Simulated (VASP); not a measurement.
# Co2Re in VASP: single point with PBE

Aim: the single point of Co2Re with PBE.

All numbers are computed with VASP 6.6.1; they aren't measurements. Logs are shortened: lines on timing, memory, paths and dates and some standing lists are left out, and cuts for length are marked.

### Step 1. The cell of the first run

The cell holds a slab with vacuum, 9 atoms: a = 2.751 Å, b = 2.751 Å, c = 28.193 Å, α = 90.00°, β = 90.00°, γ = 120.00°.

### Step 2. Single point, PBE, collinear spin, ferromagnetic start

The input, INCAR:

```
PREC     = Accurate       # precision mode
ENCUT    = 520            # plane-wave cutoff, eV
EDIFF    = 1E-6           # SCF threshold, eV
ISMEAR   = -1             # smearing method
SIGMA    = 0.05           # smearing width, eV
LREAL    = False          # projectors in reciprocal space
LASPH    = True           # aspherical terms in the spheres
NELM     = 150            # most SCF steps
ALGO     = Normal         # electronic algorithm
ISIF     = 2              # what is computed and relaxed
LWAVE    = False          # write WAVECAR
LCHARG   = True           # write CHGCAR
ISPIN    = 2              # spin polarisation
MAGMOM   = 1.8 1.8 1.8 1.8 1.8 1.8 0 0 0 # initial moments
LORBIT   = 11             # projections on sites
LMAXMIX  = 4              # l up to which the mixer works
GGA      = PE             # functional
LVHAR    = True         
NBANDS   = 52             # bands
KPAR     = 4
```

The input, KPOINTS:

```
Automatic mesh
0
Gamma
  24 24 1
```

The input, POSCAR:

```
Co2Re
1.0
    2.7505210000      0.0000000000      0.0000000000
   -1.3752610000      2.3820210000      0.0000000000
    0.0000000000      0.0000000000     28.1929060000
Co Re
6 3
Direct
    0.0000000000      0.0000000000      0.2305540000
    0.6666670000      0.3333330000      0.2905380000
    0.3333330000      0.6666670000      0.3505210000
    0.0000000000      0.0000000000      0.6494790000
    0.6666670000      0.3333330000      0.7094620000
    0.3333330000      0.6666670000      0.7694460000
    0.0000000000      0.0000000000      0.4203420000
    0.6666670000      0.3333330000      0.5000000000
    0.3333330000      0.6666670000      0.5796580000
```

Potentials or basis: VASP PAW PBE potentials, release 64 (Co, Re).

Launch:

```sh
$ cat potpaw_PBE.64/Co/POTCAR potpaw_PBE.64/Re/POTCAR > POTCAR
$ mpirun -np 4 vasp_std > vasp.out
```

OUTCAR:

```text
PREC = Accurate
   ENCUT = 520
   EDIFF = 1E-6
   ISMEAR = -1
   LREAL = False
   LASPH = True
   NELM = 150
   ISIF = 2
   ISPIN = 2
   LORBIT = 11
   GGA = PE

 ion  position               nearest neighbor table
   1  0.000  0.000  0.231-   2 2.32   2 2.32   2 2.32
   2  0.667  0.333  0.291-   3 2.32   3 2.32   3 2.32   1 2.32   1 2.32   1 2.32
   3  0.333  0.667  0.351-   2 2.32   2 2.32   2 2.32   7 2.53   7 2.53   7 2.53
   4  0.000  0.000  0.649-   5 2.32   5 2.32   5 2.32   9 2.53   9 2.53   9 2.53
   5  0.667  0.333  0.709-   4 2.32   4 2.32   4 2.32   6 2.32   6 2.32   6 2.32
   6  0.333  0.667  0.769-   5 2.32   5 2.32   5 2.32
   7  0.000  0.000  0.420-   3 2.53   3 2.53   3 2.53   8 2.75   8 2.75   8 2.75
   8  0.667  0.333  0.500-   9 2.75   9 2.75   7 2.75   7 2.75   7 2.75   9 2.75
   9  0.333  0.667  0.580-   4 2.53   4 2.53   4 2.53   8 2.75   8 2.75   8 2.75

  LATTYP: Found a hexagonal cell.
 ALAT       =     2.7505210000
 C/A-ratio  =    10.2500239046

  Lattice vectors:

 A1 = (   2.7505210000,   0.0000000000,   0.0000000000)
 A2 = (  -1.3752610000,   2.3820210000,   0.0000000000)
 A3 = (   0.0000000000,   0.0000000000,  28.1929060000)

Analysis of symmetry for initial positions (statically):
=====================================================================
 Subroutine PRICEL returns:
 Original cell was already a primitive cell.

 Routine SETGRP: Setting up the symmetry group for a
 hexagonal supercell.

 Subroutine GETGRP returns: Found 12 space group operations
 (whereof  6 operations were pure point group operations)
 out of a pool of 24 trial point group operations.

The static configuration has the point symmetry C_3v.
 The point group associated with its full space group is D_3d.

Analysis of symmetry for dynamics (positions and initial velocities):
=====================================================================
 Subroutine PRICEL returns:
 Original cell was already a primitive cell.

 Routine SETGRP: Setting up the symmetry group for a
 hexagonal supercell.

 Subroutine GETGRP returns: Found 12 space group operations
 (whereof  6 operations were pure point group operations)
 out of a pool of 24 trial point group operations.

The dynamic configuration has the point symmetry C_3v.
 The point group associated with its full space group is D_3d.

Analysis of structural, dynamic, and magnetic symmetry:
=====================================================================
 Subroutine PRICEL returns:
 Original cell was already a primitive cell.

 Routine SETGRP: Setting up the symmetry group for a
 hexagonal supercell.

 Subroutine GETGRP returns: Found 12 space group operations
 (whereof  6 operations were pure point group operations)
 out of a pool of 24 trial point group operations.

The overall configuration has the point symmetry C_3v.
 The point group associated with its full space group is D_3d.

 Subroutine INISYM returns: Found 12 space group operations
 (whereof  6 operations are pure point group operations),
 and found     1 'primitive' translations

----------------------------------------------------------------------------------------

                                     Primitive cell

  volume of cell :     184.7142

  direct lattice vectors                    reciprocal lattice vectors
     2.750521000  0.000000000  0.000000000     0.363567484  0.209905866  0.000000000
    -1.375261000  2.382021000  0.000000000     0.000000000  0.419811580  0.000000000
     0.000000000  0.000000000 28.192906000     0.000000000  0.000000000  0.035469916

  length of vectors
     2.750521000  2.750521198 28.192906000     0.419811610  0.419811580  0.035469916

  position of ions in fractional coordinates (direct lattice)
     0.000000000  0.000000000  0.230554000
     0.666667000  0.333333000  0.290538000
     0.333333000  0.666667000  0.350521000
     0.000000000  0.000000000  0.649479000
     0.666667000  0.333333000  0.709462000
     0.333333000  0.666667000  0.769446000
     0.000000000  0.000000000  0.420342000
[... 72 lines left out ...]
   dimension x,y,z NGXF=    40 NGYF=   40 NGZF=  420
   ions per type =               6   3
   NGX,Y,Z   is equivalent  to a cutoff of  12.09, 12.09, 12.38 a.u.
   NGXF,Y,Z  is equivalent  to a cutoff of  24.18, 24.18, 24.77 a.u.
 SYSTEM =  unknown system
   PREC   = accura    normal or accurate (medium, high low for compatibility)
   ISTART =      0    job   : 0-new  1-cont  2-samecut
   ICHARG =      2    charge: 1-file 2-atom 10-const
   ISPIN  =      2    spin polarized calculation?
   LNONCOLLINEAR =      F non collinear calculations
   LSORBIT =      F    spin-orbit coupling
   LASPH  =      T    aspherical Exc in radial PAW
   ENCUT  =  520.0 eV  38.22 Ry    6.18 a.u.   5.11  5.11 52.42*2*pi/ulx,y,z
   NELM   =    150;   NELMIN=  2; NELMDL= -5     # of ELM steps
   EDIFF  = 0.1E-05   stopping-criterion for ELM
   LREAL  =      F    real-space projection
   EDIFFG = 0.1E-04   stopping-criterion for IOM
   NSW    =      0    number of steps for IOM
   IBRION =     -1    ionic relax: 0-MD 1-quasi-New 2-CG
   NFREE  =      0    steps in history (QN), initial steepest desc. (CG)
   ISIF   =      2    stress and relaxation
   ISYM   =      2    0-nonsym 1-usesym 2-fastsym
   POTIM  = 0.5000    time-step for ionic-motion
   TEBEG  =    0.0;   TEEND  =   0.0 temperature during run
   PSTRESS=    0.0 pullay stress
   NELECT =      75.0000    total number of electrons
   NUPDOWN=      -1.0000    fix difference up-down
   EMIN   =  10.00;   EMAX   =-10.00  energy-range for DOS
   EFERMI =   0.00;   METHOD = LEGACY
   ISMEAR =    -1;   SIGMA  =   0.05  broadening in eV -4-tet -1-fermi 0-gaus
   EFERMI_NEDOS =   21; number of points for ismear=-14 and -15
   IALGO  =     38    algorithm
   IMIX   =      4    mixing-type and parameters
     AMIX     =   0.40;   BMIX     =  1.00
     AMIX_MAG =   1.60;   BMIX_MAG =  1.00
  volume/ion in A,a.u.               =      20.52       138.50
  Fermi-wavevector in a.u.,A,eV,Ry     =   1.212258  2.290836 19.994712  1.469570
  Thomas-Fermi vector in A             =   2.347748
   LORBIT       =     11    0 simple, 1 ext, 2 COOP (PROOUT), +10 PAW based schemes
   GGA     = PE    functional components
   LHFCALC =     F    Hartree Fock is set to
   AEXX    =    0.0000 exact exchange contribution
   IVDW    =     0    specifies the selected vdW correction
   LEPSILON=     F    determine dielectric tensor
   LRPA    =     F    only Hartree local field effects (RPA)
 spin polarized calculation
  energy-cutoff  :      520.00
  volume of cell :      184.71
 maximum number of plane-waves:      5010
   NGX = 11   NGY = 11   NGZ =105

 number of electron      74.9999997 magnetization       9.9959817

 number of electron      74.9999997 magnetization      10.4695321

 Free energy of the ion-electron system (eV)
  ---------------------------------------------------
  ext. energy  EPLUGINS =         0.00000000
  ---------------------------------------------------
  free energy    TOTEN  =       -75.52195749 eV

  energy without entropy =      -75.42039301  energy(sigma->0) =      -75.47117525

 E-fermi :   3.8843     XC(G=0):  -8.7769

 val. band max:        3.8834519000   @ k =   0.4167   0.1250   0.0000
 cond. band min:       3.8844583007   @ k =   0.4167   0.0000   0.0000
 fundamental gap:      0.0010064008
 Fermi energy:         3.8843284183

 spin component 1

 k-point     1 :       0.0000    0.0000    0.0000
  band No.  band energies     occupation
      1      -5.8329      1.00000
      2      -4.9287      1.00000
      3      -4.1496      1.00000
      4      -3.6643      1.00000
      5      -3.1201      1.00000
      6      -1.9225      1.00000
[... 1237 lines left out ...]
     48       6.8214      0.00000
     49       7.7308      0.00000

 [... further k-points ...]

 spin component 2

 k-point     1 :       0.0000    0.0000    0.0000
  band No.  band energies     occupation
      1      -5.7964      1.00000
      2      -4.8619      1.00000
      3      -4.0736      1.00000
      4      -3.5883      1.00000
      5      -3.0746      1.00000
      6      -1.6590      1.00000
[... 1237 lines left out ...]
     48       7.0022      0.00000
     49       7.8087      0.00000

 [... further k-points ...]

 [bands above 49 left out]

------------------------ aborting loop because EDIFF is reached ----------------------------------------

  FORCE on cell =-STRESS in cart. coord.  units (eV):
  Direction    XX          YY          ZZ          XY          YZ          ZX
  --------------------------------------------------------------------------------------
  -------------------------------------------------------------------------------------
  Total       -3.6419107     -3.6419106     13.9875947      0.0000008      0.0000000      0.0000000
  in kB      -31.5892624    -31.5892608    121.3258177      0.0000066      0.0000000      0.0000000
  external PRESSURE =      19.3824315 kB  Pullay stress =       0.0000000 kB

 VOLUME and BASIS-vectors are now :
 -----------------------------------------------------------------------------
  energy-cutoff  :      520.00
  volume of cell :      184.71
      direct lattice vectors                 reciprocal lattice vectors
     2.750521000  0.000000000  0.000000000     0.363567484  0.209905866  0.000000000
    -1.375261000  2.382021000  0.000000000     0.000000000  0.419811580  0.000000000
     0.000000000  0.000000000 28.192906000     0.000000000  0.000000000  0.035469916

 POSITION                                       TOTAL-FORCE (eV/Angst)
 -----------------------------------------------------------------------------------
      0.00000      0.00000      6.49999         0.000000     -0.000000     -0.799341
      1.37526      0.79401      8.19111        -0.000000      0.000000     -0.876223
     -0.00000      1.58801      9.88221        -0.000000     -0.000000      0.383486
      0.00000      0.00000     18.31070         0.000000      0.000000     -0.383486
      1.37526      0.79401     20.00180         0.000000     -0.000000      0.876223
     -0.00000      1.58801     21.69292        -0.000000      0.000000      0.799341
      0.00000      0.00000     11.85066         0.000000     -0.000000      1.162703
      1.37526      0.79401     14.09645         0.000000      0.000000      0.000000
     -0.00000      1.58801     16.34224        -0.000000      0.000000     -1.162703
 -----------------------------------------------------------------------------------
    total drift:                                0.000017     -0.000010     -0.000103

  FREE ENERGIE OF THE ION-ELECTRON SYSTEM (eV)
  ---------------------------------------------------
  free  energy   TOTEN  =       -75.5219574929 eV

  energy  without entropy=      -75.4203930110  energy(sigma->0) =      -75.47117525

 total charge

# of ion       s       p       d       tot
------------------------------------------
    1        0.459   0.339   7.225   8.022
    2        0.509   0.527   7.252   8.288
    3        0.500   0.540   7.301   8.340
    4        0.500   0.540   7.301   8.340
    5        0.509   0.527   7.252   8.288
    6        0.459   0.339   7.225   8.022
    7        0.639   0.666   4.833   6.139
    8        0.623   0.676   4.852   6.151
    9        0.639   0.666   4.833   6.139
--------------------------------------------------
tot          4.835   4.820  58.072  67.728

 magnetization (x)

# of ion       s       p       d       tot
------------------------------------------
    1       -0.003  -0.026   1.907   1.878
    2        0.000  -0.037   1.879   1.842
    3        0.000  -0.014   1.474   1.460
    4        0.000  -0.014   1.474   1.460
    5        0.000  -0.037   1.879   1.842
    6       -0.003  -0.026   1.907   1.878
    7       -0.001  -0.003   0.047   0.043
    8       -0.001   0.004   0.030   0.032
    9       -0.001  -0.003   0.047   0.043
--------------------------------------------------
tot         -0.009  -0.157  10.644  10.478
```

Wall time 20 min (4 MPI ranks of Intel Xeon 6975P-C (Granite Rapids), shared host); peak memory 0.95 GiB.

Results:

| Item | Value |
| --- | --- |
| Free energy | -75.5220 eV |
| Largest force | 1.163 eV/Å |
| Net moment | 10.47 μB per cell |
| Site moments | Co +1.88, +1.84, +1.46 (each value once); Re +0.04, +0.03 (each value once) μB |
| Valence electrons inside the program's atomic spheres | Co 8.02, 8.29, 8.34 (each value once); Re 6.14, 6.15 (each value once) |

Forces in eV/Å, atoms in the order of the input:
```
Co   0.000  0.000 -0.799
Co   0.000  0.000 -0.876
Co   0.000  0.000  0.383
Co   0.000  0.000 -0.383
Co   0.000  0.000  0.876
Co   0.000  0.000  0.799
Re   0.000  0.000  1.163
Re   0.000  0.000  0.000
Re   0.000  0.000 -1.163
```

Caveat: there is no dipole correction, which matters where the two faces differ; spin-orbit coupling is left out, which moves the levels of the heavy elements.
